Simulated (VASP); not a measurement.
Level of theory: LDA (Ceperley-Alder, Perdew-Zunger), VASP's LDA PAW potentials (set 64) (plane waves; VASP 6.6.1).

A VASP calculation is set up with these files.

File POSCAR:
```
SrF2
1
   -0.0000000000     2.8384992746     2.8384992746
    2.8384992746    -0.0000000000     2.8384992746
    2.8384992746     2.8384992746     0.0000000000
Sr F
1 2
Direct
  0.0000000000   0.0000000000   0.0000000000
  0.2500000000   0.2500000000   0.2500000000
  0.7500000000   0.7500000000   0.7500000000
```

KPOINTS:
```
Automatic mesh
0
Gamma
6 6 6
0 0 0
```

**INCAR**
```
# general
SYSTEM  = SrF2
PREC    = Accurate
ENCUT   = 520
LREAL   = F
LASPH   = T

# electronic loop
EDIFF   = 1E-6
NELM    = 100
ALGO    = Normal
LMAXMIX = 4

# smearing
ISMEAR  = 0
SIGMA   = 0.05

# ions
IBRION  = 2
NSW     = 60
ISIF    = 3
EDIFFG  = -0.02

# output
LWAVE   = F
LCHARG  = F
```

POTCAR, in this order: Sr_sv F (LDA.64 set). Program: vasp_std.

Question: What does the run give for the energy per atom (σ→0), band gap (on the k-mesh)?

Answer: 
| Quantity | Result |
|---|---|
| energy per atom (σ→0) | -599.3 kJ/mol of atoms |
| band gap (on the k-mesh) | 6.89 eV |

### OSZICAR
```
...
DAV:   7    -0.186521641631E+02    0.48735E-01   -0.20886E-01   672   0.426E+00    0.807E+00
DAV:   8    -0.186311721090E+02    0.20992E-01   -0.28464E-02   656   0.206E+00    0.919E-01
DAV:   9    -0.186325018983E+02   -0.13298E-02   -0.60946E-03   784   0.520E-01    0.463E-01
DAV:  10    -0.186326245717E+02   -0.12267E-03   -0.46030E-04   560   0.171E-01    0.129E-01
DAV:  11    -0.186326936698E+02   -0.69098E-04   -0.50201E-05   584   0.575E-02    0.220E-02
DAV:  12    -0.186326981407E+02   -0.44709E-05   -0.20878E-05   728   0.317E-02    0.811E-03
DAV:  13    -0.186326980603E+02    0.80442E-07   -0.14585E-06   504   0.104E-02
   1 F= -.18632698E+02 E0= -.18632698E+02  d E =-.186327E+02
```

The compound is SrF2 in the fluorite structure. It was relaxed first, which changed the volume by -6 %. The start is the result of an earlier pass.
